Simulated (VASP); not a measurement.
# Si25H6F4 in VASP: further runs

The runs below take Si25H6F4 through single point, with PBE.

All numbers are computed with VASP 6.6.1; they aren't measurements. Logs are shortened: lines on timing, memory, paths and dates and some standing lists are left out, and cuts for length are marked.

**1. The cell of the first run**

The cell holds a slab with vacuum, 35 atoms: a = 11.519 Å, b = 7.679 Å, c = 18.419 Å, α = 90.00°, β = 90.00°, γ = 60.00°.

**2. Single point, PBE**

The input, INCAR:

```
SYSTEM = Si25H6F4
  ALGO = Normal
  EDIFF = 1E-6
  ENCUT = 520
  GGA = PE
  GGA_COMPAT = .False.
  ISIF = 2
  ISMEAR = 0
  LASPH = .True.
  LCHARG = .False.
  LREAL = Auto
  LWAVE = .False.
  NBANDS = 90
  NELM = 120
  NELMDL = -8
  PREC = Accurate
  SIGMA = 0.05
```

The input, KPOINTS:

```
k-points
0
Gamma
  1 2 1
  0 0 0
```

The input, POSCAR:

```
Si25H6F4
1.0
   11.5187690000      0.0000000000      0.0000000000
    3.8395900000      6.6503650000      0.0000000000
    0.0000000000      0.0000000000     18.4187650000
H Si F
6 25 4
Direct
    0.1111111291      0.1666666416      0.0542924566
    0.4444444914      0.1666666416      0.0542924566
    0.7777778537      0.1666666416      0.0542924566
    0.1111111542      0.6666665664      0.0542924566
    0.4444445164      0.6666665664      0.0542924566
    0.7777777919      0.6666665664      0.0542924566
    0.1111111291      0.1666666416      0.1357311416
    0.4444444914      0.1666666416      0.1357311416
    0.7777778537      0.1666666416      0.1357311416
    0.1111111542      0.6666665664      0.1357311416
    0.4444445164      0.6666665664      0.1357311416
    0.7777777919      0.6666665664      0.1357311416
   -0.1124347114      0.3324600981      0.1780558034
    0.2206389222      0.3355009838      0.1825846087
    0.5541633574      0.3327387294      0.1781673201
   -0.1124858865      0.8336220644      0.1800831923
    0.2214952797      0.8333850849      0.1684895811
    0.5551323444      0.8350068004      0.1784848224
   -0.1203082220      0.3255135620      0.3056692455
    0.1922912959      0.3558997138      0.3135664090
    0.5253268117      0.3433694241      0.3083700780
   -0.1181982128      0.7947559269      0.3109835540
    0.2073803617      0.8250249422      0.2906159018
    0.5334852828      0.8236218614      0.3084562944
   -0.0108206128     -0.0173070200      0.3376292059
    0.3037284264      0.0060903424      0.3398489530
    0.6481987969     -0.0037960322      0.3242707098
   -0.0192150289      0.4820885771      0.3731388614
    0.3041906227      0.5302731504      0.3576896171
    0.6555494638      0.4837490875      0.3457038515
    0.2769282488      0.8862963161      0.4542350152
    0.0363577603      0.9604182628      0.4257215943
    0.3873975901      0.7421356572      0.5119044626
    0.6564065798      0.4828695869      0.4342896497
    0.1850051193      1.0815263523      0.5040179404
```

Potentials or basis: VASP PAW PBE potentials, release 64 (H, Si, F).

Launch:

```console
> cat potpaw_PBE.64/H/POTCAR potpaw_PBE.64/Si/POTCAR potpaw_PBE.64/F/POTCAR > POTCAR
> mpirun -np 1 vasp_std > vasp.out
```

OUTCAR:

```text
SYSTEM = Si25H6F4
   EDIFF = 1E-6
   ENCUT = 520
   GGA = PE
   ISIF = 2
   ISMEAR = 0
   LASPH = .True.
   LREAL = Auto
   NELM = 120
   NELMDL = -8
   PREC = Accurate

 ion  position               nearest neighbor table
   1  0.111  0.167  0.054-   7 1.50
   2  0.444  0.167  0.054-   8 1.50
   3  0.778  0.167  0.054-   9 1.50
   4  0.111  0.667  0.054-  10 1.50
   5  0.444  0.667  0.054-  11 1.50
   6  0.778  0.667  0.054-  12 1.50
   7  0.111  0.167  0.136-   1 1.50  17 2.30  13 2.36  14 2.38
   8  0.444  0.167  0.136-   2 1.50  15 2.33  18 2.34  14 2.39
   9  0.778  0.167  0.136-   3 1.50  13 2.33  16 2.36  15 2.36
  10  0.111  0.667  0.136-   4 1.50  17 2.29  14 2.37  16 2.38
  11  0.444  0.667  0.136-   5 1.50  17 2.30  15 2.35  18 2.36
  12  0.778  0.667  0.136-   6 1.50  16 2.35  13 2.36  18 2.36
[... 12 lines left out ...]
  25  0.989  0.983  0.338-  32 1.69  23 2.34  19 2.36  22 2.37
  26  0.304  0.006  0.340-  23 2.35  24 2.37  20 2.38  31 2.38
  27  0.648  0.996  0.324-  24 2.31  21 2.33  22 2.35
  28  0.981  0.482  0.373-  22 2.37  20 2.39  19 2.40
  29  0.304  0.530  0.358-  23 2.32  21 2.39  20 2.42  31 3.14
  30  0.656  0.484  0.346-  34 1.63  21 2.35  19 2.36  24 2.36
  31  0.277  0.886  0.454-  33 1.60  35 1.62  26 2.38  29 3.14
  32  0.036  0.960  0.426-  25 1.69
  33  0.387  0.742  0.512-  31 1.60
  34  0.656  0.483  0.434-  30 1.63
  35  0.185  0.082  0.504-  31 1.62

  LATTYP: Found a simple monoclinic cell.
 ALAT       =     7.6791800344
 B/A-ratio  =     2.3985327753
 C/A-ratio  =     1.3228755546
 COS(beta)  =    -0.1889823052

  Lattice vectors:

 A1 = (   3.8395900000,   6.6503650000,   0.0000000000)
 A2 = (   0.0000000000,   0.0000000000,  18.4187650000)
 A3 = (   7.6791790000,  -6.6503650000,   0.0000000000)

Analysis of symmetry for initial positions (statically):
=====================================================================
 Subroutine PRICEL returns:
 Original cell was already a primitive cell.

 Routine SETGRP: Setting up the symmetry group for a
 simple monoclinic supercell.

 Subroutine GETGRP returns: Found  1 space group operations
 (whereof  1 operations were pure point group operations)
 out of a pool of  4 trial point group operations.

The static configuration has the point symmetry C_1 .

Analysis of symmetry for dynamics (positions and initial velocities):
=====================================================================
 Subroutine PRICEL returns:
 Original cell was already a primitive cell.

 Routine SETGRP: Setting up the symmetry group for a
 simple monoclinic supercell.

 Subroutine GETGRP returns: Found  1 space group operations
 (whereof  1 operations were pure point group operations)
 out of a pool of  4 trial point group operations.

The dynamic configuration has the point symmetry C_1 .

 Subroutine INISYM returns: Found  1 space group operations
 (whereof  1 operations are pure point group operations),
 and found     1 'primitive' translations

----------------------------------------------------------------------------------------

                                     Primitive cell

  volume of cell :    1410.9514

  direct lattice vectors                    reciprocal lattice vectors
    11.518769000  0.000000000  0.000000000     0.086814832 -0.050122567  0.000000000
     3.839590000  6.650365000  0.000000000     0.000000000  0.150367687  0.000000000
     0.000000000  0.000000000 18.418765000     0.000000000  0.000000000  0.054292457

  length of vectors
    11.518769000  7.679180034 18.418765000     0.100245134  0.150367687  0.054292457

  position of ions in fractional coordinates (direct lattice)
     0.111111129  0.166666642  0.054292457
     0.444444491  0.166666642  0.054292457
     0.777777854  0.166666642  0.054292457
     0.111111154  0.666666566  0.054292457
     0.444444516  0.666666566  0.054292457
     0.777777792  0.666666566  0.054292457
[... 27 lines left out ...]
     0.656406580  0.482869587  0.434289650
     0.185005119  0.081526352  0.504017940

  ion indices of the primitive-cell ions
   primitive index   ion index
                 1           1
                 2           2
                 3           3
                 4           4
                 5           5
                 6           6
[... 27 lines left out ...]
                34          34
                35          35

----------------------------------------------------------------------------------------

 KPOINTS: k-points

Automatic generation of k-mesh.
 Grid dimensions read from file:
 generate k-points for:    1    2    1

 Generating k-lattice:

  Cartesian coordinates                     Fractional coordinates (reciprocal lattice)
     0.086814832 -0.050122567  0.000000000     1.000000000  0.000000000  0.000000000
     0.000000000  0.075183843  0.000000000     0.000000000  0.500000000  0.000000000
     0.000000000  0.000000000  0.054292457     0.000000000  0.000000000  1.000000000

  Length of vectors
     0.100245134  0.075183843  0.054292457

  Shift w.r.t. Gamma in fractional coordinates (k-lattice)
     0.000000000  0.000000000  0.000000000

 Subroutine IBZKPT returns following result:
 ===========================================

 Found      2 irreducible k-points:

 Following reciprocal coordinates:
            Coordinates               Weight
  0.000000  0.000000  0.000000      1.000000
  0.000000  0.500000  0.000000      1.000000
   k-points           NKPTS =      2   k-points in BZ     NKDIM =      2   number of bands    NBANDS=     90
   number of dos      NEDOS =    301   number of ions     NIONS =     35
   total plane-waves  NPLWV = 756000
   dimension x,y,z NGX =    90 NGY =   60 NGZ =  140
   dimension x,y,z NGXF=   180 NGYF=  120 NGZF=  280
   ions per type =               6  25   4
   NGX,Y,Z   is equivalent  to a cutoff of  12.99, 12.99, 12.64 a.u.
   NGXF,Y,Z  is equivalent  to a cutoff of  25.98, 25.98, 25.27 a.u.
 SYSTEM =  Si25H6F4
   PREC   = accura    normal or accurate (medium, high low for compatibility)
   ISTART =      0    job   : 0-new  1-cont  2-samecut
   ICHARG =      2    charge: 1-file 2-atom 10-const
   ISPIN  =      1    spin polarized calculation?
   LNONCOLLINEAR =      F non collinear calculations
   LSORBIT =      F    spin-orbit coupling
   LASPH  =      T    aspherical Exc in radial PAW
   ENCUT  =  520.0 eV  38.22 Ry    6.18 a.u.  21.42 14.28 34.25*2*pi/ulx,y,z
   NELM   =    120;   NELMIN=  2; NELMDL= -8     # of ELM steps
   EDIFF  = 0.1E-05   stopping-criterion for ELM
   LREAL  =      T    real-space projection
   EDIFFG = 0.1E-04   stopping-criterion for IOM
   NSW    =      0    number of steps for IOM
   IBRION =     -1    ionic relax: 0-MD 1-quasi-New 2-CG
   NFREE  =      0    steps in history (QN), initial steepest desc. (CG)
   ISIF   =      2    stress and relaxation
   ISYM   =      2    0-nonsym 1-usesym 2-fastsym
   POTIM  = 0.5000    time-step for ionic-motion
   TEBEG  =    0.0;   TEEND  =   0.0 temperature during run
   PSTRESS=    0.0 pullay stress
   NELECT =     134.0000    total number of electrons
   NUPDOWN=      -1.0000    fix difference up-down
   EMIN   =  10.00;   EMAX   =-10.00  energy-range for DOS
   EFERMI =   0.00;   METHOD = LEGACY
   ISMEAR =     0;   SIGMA  =   0.05  broadening in eV -4-tet -1-fermi 0-gaus
   EFERMI_NEDOS =   21; number of points for ismear=-14 and -15
   IALGO  =     38    algorithm
   IMIX   =      4    mixing-type and parameters
     AMIX     =   0.40;   BMIX     =  1.00
     AMIX_MAG =   1.60;   BMIX_MAG =  1.00
  volume/ion in A,a.u.               =      40.31       272.04
  Fermi-wavevector in a.u.,A,eV,Ry     =   0.746917  1.411469  7.590489  0.557885
  Thomas-Fermi vector in A             =   1.842850
   LORBIT       =      0    0 simple, 1 ext, 2 COOP (PROOUT), +10 PAW based schemes
   GGA     = PE    functional components
   LHFCALC =     F    Hartree Fock is set to
   AEXX    =    0.0000 exact exchange contribution
   IVDW    =     0    specifies the selected vdW correction
   LEPSILON=     F    determine dielectric tensor
   LRPA    =     F    only Hartree local field effects (RPA)
 non-spin polarized calculation
 Gauss-broadening in eV      SIGMA  =   0.05
  energy-cutoff  :      520.00
  volume of cell :     1410.95
 maximum number of plane-waves:     38046
 NGX is ok and might be reduce to    90
   NGX = 43   NGY = 29   NGZ = 69

 number of electron     134.0000003 magnetization

 Free energy of the ion-electron system (eV)
  ---------------------------------------------------
  ext. energy  EPLUGINS =         0.00000000
  ---------------------------------------------------
  free energy    TOTEN  =      -170.12507388 eV

  energy without entropy =     -170.12506848  energy(sigma->0) =     -170.12507118

 E-fermi :  -0.9867     XC(G=0):  -4.5032

 val. band max:       -1.1334769781   @ k =   0.0000   0.5000   0.0000
 cond. band min:      -0.8403907018   @ k =   0.0000   0.0000   0.0000
 fundamental gap:      0.2930862763
 Fermi energy:        -0.9867240258

 k-point     1 :       0.0000    0.0000    0.0000
  band No.  band energies     occupation
      1     -26.3730      2.00000
      2     -25.8628      2.00000
      3     -25.7492      2.00000
      4     -25.7085      2.00000
      5     -12.4799      2.00000
      6     -11.3747      2.00000
[... 71 lines left out ...]
     78       1.3234      0.00000
     79       1.5643      0.00000

 k-point     2 :       0.0000    0.5000    0.0000
  band No.  band energies     occupation
      1     -26.3731      2.00000
      2     -25.8630      2.00000
      3     -25.7486      2.00000
      4     -25.7089      2.00000
      5     -11.9269      2.00000
      6     -11.6746      2.00000
[... 71 lines left out ...]
     78       1.6035      0.00000
     79       1.7815      0.00000
 [bands above 79 left out]

------------------------ aborting loop because EDIFF is reached ----------------------------------------

  FORCE on cell =-STRESS in cart. coord.  units (eV):
  Direction    XX          YY          ZZ          XY          YZ          ZX
  --------------------------------------------------------------------------------------
  -------------------------------------------------------------------------------------
  Total        9.5810543     -1.1160393     -0.1392164     -0.4106490     -1.8037737      3.1170474
  in kB       10.8795724     -1.2672958     -0.1580843     -0.4663042     -2.0482388      3.5395002
  external PRESSURE =       3.1513974 kB  Pullay stress =       0.0000000 kB

 VOLUME and BASIS-vectors are now :
 -----------------------------------------------------------------------------
  energy-cutoff  :      520.00
  volume of cell :     1410.95
      direct lattice vectors                 reciprocal lattice vectors
    11.518769000  0.000000000  0.000000000     0.086814832 -0.050122567  0.000000000
     3.839590000  6.650365000  0.000000000     0.000000000  0.150367687  0.000000000
     0.000000000  0.000000000 18.418765000     0.000000000  0.000000000  0.054292457

 POSITION                                       TOTAL-FORCE (eV/Angst)
 -----------------------------------------------------------------------------------
      1.91979      1.10839      1.00000         0.015241      0.191929     -0.080974
      5.75939      1.10839      1.00000        -0.058903     -0.040479     -0.038977
      9.59898      1.10839      1.00000        -0.135101     -0.029701     -0.060445
      3.83959      4.43358      1.00000        -0.232802     -0.085434     -0.078834
      7.67918      4.43358      1.00000         0.164882     -0.073567     -0.091147
     11.51877      4.43358      1.00000        -0.083670      0.034806     -0.025027
[... 27 lines left out ...]
      9.41502      3.21126      7.99908         0.075814      0.011800      0.198882
      2.44406      0.54218      9.28339        -0.265118     -0.275972     -0.081163
 -----------------------------------------------------------------------------------
    total drift:                                0.003023     -0.002545      0.009255

  FREE ENERGIE OF THE ION-ELECTRON SYSTEM (eV)
  ---------------------------------------------------
  free  energy   TOTEN  =      -170.1250738830 eV

  energy  without entropy=     -170.1250684794  energy(sigma->0) =     -170.12507118
```

Run time: 34 min. Hardware: 1 thread of Oxide Virtual Turin-like, shared host; peak memory 1.4 GiB.

What came out:

| Quantity | Value |
| --- | --- |
| Free energy | -170.1251 eV |
| Largest force | 0.565 eV/Å |
| Band gap on the k mesh | 0.29 eV (least direct gap 0.32 eV) |

Forces on the atoms (eV/Å):
```
H    0.015  0.192 -0.081
H   -0.059 -0.040 -0.039
H   -0.135 -0.030 -0.060
H   -0.233 -0.085 -0.079
H    0.165 -0.074 -0.091
H   -0.084  0.035 -0.025
Si   0.055  0.448 -0.080
Si  -0.326  0.279  0.349
Si  -0.132 -0.115  0.310
Si  -0.405 -0.358 -0.162
Si   0.153 -0.139 -0.161
Si   0.128 -0.132  0.270
Si   0.006 -0.026 -0.005
Si  -0.005 -0.035 -0.007
Si   0.006  0.020  0.003
Si  -0.002 -0.020 -0.028
Si  -0.012  0.040  0.007
Si  -0.003  0.006  0.002
Si   0.163  0.082  0.025
Si   0.128  0.086 -0.014
Si   0.052  0.066 -0.014
Si   0.125  0.037 -0.198
Si   0.035  0.049  0.053
Si   0.060 -0.022  0.069
Si   0.086  0.126  0.173
Si   0.075  0.063  0.049
Si   0.088  0.024 -0.237
Si   0.104  0.104  0.009
Si   0.112  0.098  0.185
Si   0.100 -0.051 -0.179
Si  -0.035 -0.270 -0.173
F   -0.281  0.095 -0.151
F    0.246 -0.188  0.163
F    0.076  0.012  0.199
F   -0.265 -0.276 -0.081
```

Caveat: the k points lie up to 0.57 Å⁻¹ apart; there is no dipole correction, which matters where the two faces differ.

**3. Single point, PBE**

The input, INCAR:

```
SYSTEM = Si25H6F4
PREC     = Accurate       ! precision mode
ENCUT    = 520            ! plane-wave cutoff, eV
EDIFF    = 1E-6           ! SCF threshold, eV
ISMEAR   = 0              ! smearing method
SIGMA    = 0.05           ! smearing width, eV
LREAL    = Auto         
LASPH    = .True.         ! aspherical terms in the spheres
NELM     = 120            ! most SCF steps
ALGO     = Normal         ! electronic algorithm
ISIF     = 2              ! what is computed and relaxed
LWAVE    = .False.        ! write WAVECAR
LCHARG   = .False.        ! write CHGCAR
GGA      = PE             ! functional
NBANDS   = 90             ! bands
GGA_COMPAT= .False.      
NELMDL   = -8
```

The input, KPOINTS:

```
Automatic mesh
0
Gamma
  1 2 1
  0 0 0
```

The input, POSCAR:

```
Si25H6F4
1.0
   11.5187690000      0.0000000000      0.0000000000
    3.8395900000      6.6503650000      0.0000000000
    0.0000000000      0.0000000000     18.4187650000
H Si F
6 25 4
Direct
    0.1111111291      0.1666666416      0.0542924566
    0.4444444914      0.1666666416      0.0542924566
    0.7777778537      0.1666666416      0.0542924566
    0.1111111542      0.6666665664      0.0542924566
    0.4444445164      0.6666665664      0.0542924566
    0.7777777919      0.6666665664      0.0542924566
    0.1111111291      0.1666666416      0.1357311416
    0.4444444914      0.1666666416      0.1357311416
    0.7777778537      0.1666666416      0.1357311416
    0.1111111542      0.6666665664      0.1357311416
    0.4444445164      0.6666665664      0.1357311416
    0.7777777919      0.6666665664      0.1357311416
   -0.1108640070      0.3335553763      0.1762838605
    0.2232773566      0.3327200838      0.1852633442
    0.5553543354      0.3335831943      0.1757782349
   -0.1113824120      0.8327236174      0.1756712244
    0.2203967021      0.8350749169      0.1727013728
    0.5560116695      0.8350024397      0.1796367998
   -0.1017842179      0.3385397644      0.3026970592
    0.2102682705      0.3418056001      0.3200490912
    0.5482310450      0.3378337881      0.3045541870
   -0.1101752988      0.8027377445      0.3033382531
    0.2066365565      0.8357843517      0.2970821876
    0.5388256783      0.8211534254      0.3107530825
   -0.0186846310      0.0053565481      0.3391295236
    0.3160826771     -0.0117364987      0.3548995277
    0.6572187423     -0.0101502699      0.3167604343
   -0.0082782972      0.5009088975      0.3736143547
    0.3276801392      0.5200899500      0.3529396786
    0.6784000076      0.4805062579      0.3436763540
    0.3327170418      0.7449478337      0.4463219982
   -0.0247830228      1.0068611272      0.4274685083
    0.4563457042      0.6598858860      0.5018500969
    0.6898807254      0.4636086891      0.4316450642
    0.2049145490      0.8320692173      0.4988811139
```

Potentials or basis: VASP PAW PBE potentials, release 64 (H, Si, F).

Launch:

```console
> cat potpaw_PBE.64/H/POTCAR potpaw_PBE.64/Si/POTCAR potpaw_PBE.64/F/POTCAR > POTCAR
> mpirun -np 1 vasp_std > vasp.out
```

Run time: 34 min. Hardware: 1 thread of Oxide Virtual Turin-like, shared host; peak memory 1.5 GiB.

Results (log left out):

| Property | Result |
| --- | --- |
| Free energy | -171.2846 eV |
| Largest force | 0.499 eV/Å |
| Band gap on the k mesh | 0.33 eV |

Forces in eV/Å, atoms in the order of the input:
```
H    0.159  0.119 -0.063
H   -0.066 -0.052 -0.038
H   -0.044  0.025 -0.073
H   -0.065 -0.168 -0.056
H    0.098  0.023 -0.071
H   -0.144  0.061 -0.057
Si   0.256  0.346  0.015
Si  -0.271  0.218  0.357
Si   0.040 -0.056  0.036
Si  -0.108 -0.459  0.042
Si   0.074  0.108 -0.017
Si   0.075 -0.128 -0.077
Si   0.000 -0.004  0.000
Si   0.001 -0.001 -0.004
Si   0.003 -0.010  0.023
Si  -0.010  0.002  0.010
Si   0.004 -0.011 -0.004
Si   0.010 -0.009  0.017
Si  -0.008  0.001 -0.003
Si  -0.013 -0.006  0.010
Si   0.000  0.016 -0.012
Si  -0.007  0.011  0.010
Si   0.002  0.003  0.007
Si   0.000 -0.001 -0.007
Si   0.011 -0.020 -0.171
Si   0.005 -0.017 -0.015
Si   0.008  0.004 -0.021
Si   0.002 -0.005 -0.012
Si  -0.007  0.000  0.006
Si  -0.014  0.012 -0.177
Si  -0.004  0.025 -0.283
F   -0.002  0.002  0.177
F    0.173 -0.093  0.145
F    0.010 -0.012  0.177
F   -0.167  0.078  0.129
```

Levels at points of the mesh, in eV from the valence-band top:
| k point | band 64 | band 65 | band 66 | band 67 | band 68 | band 69 | band 70 | band 71 |
| --- | --- | --- | --- | --- | --- | --- | --- | --- |
| (0.00, 0.00, 0.00) | -0.61 | -0.18 | -0.08 | 0.00 | 0.33 | 1.18 | 1.31 | 1.47 |
| (0.00, 0.50, 0.00) | -0.99 | -0.80 | -0.68 | -0.09 | 0.55 | 1.33 | 1.75 | 2.06 |

Caveat: the k points lie up to 0.57 Å⁻¹ apart; there is no dipole correction, which matters where the two faces differ.
